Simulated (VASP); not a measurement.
Given:

```
CuGaSe2
1.0
   -2.80500     2.80500     5.51000
    2.80500    -2.80500     5.51000
    2.80500     2.80500    -5.51000
Ga Cu Se
2 2 4
Cartesian
  0.05229  -0.01952   5.52987
  2.76437   0.00857   2.69473
  0.05178  -0.00467  -0.00381
  0.01125   2.78015   2.79817
  1.38697   1.40965   6.87888
  1.42703  -1.42598   4.16666
  1.40311   1.47054   1.39075
 -1.48680   1.39125   4.09475
```

The numbers are results of PBE GGA, VASP's PBE PAW potentials (set 64) (plane waves; VASP 6.6.1), not measurements. Settings: 300 eV cut-off, 3×3×4 Γ-centred mesh, Fermi-Dirac smearing of 0.050 eV, potentials Ga_d Cu Se.

At this cut-off the stress carries a Pulay error, which pulls relaxed volumes low.

### Question
Predict the energy per atom (σ→0), pressure, largest force, band gap (on the k-mesh) with the smallest direct gap where there is one.

### Answer

```
Quantity                                     Result
-----------------------------------  --------------
band gap (on the k-mesh)                    0.27 eV
smallest direct gap (on the k-mesh)         0.27 eV
energy per atom (σ→0)                -3.862 eV/atom
pressure                                   3.01 GPa
largest force                            0.909 eV/Å
```

The absolute energy has meaning only against runs of the same code, potentials and settings.

The structure is a typed CuGaSe2 crystal. The cell was not relaxed at this level, atoms are displaced from their ideal sites.
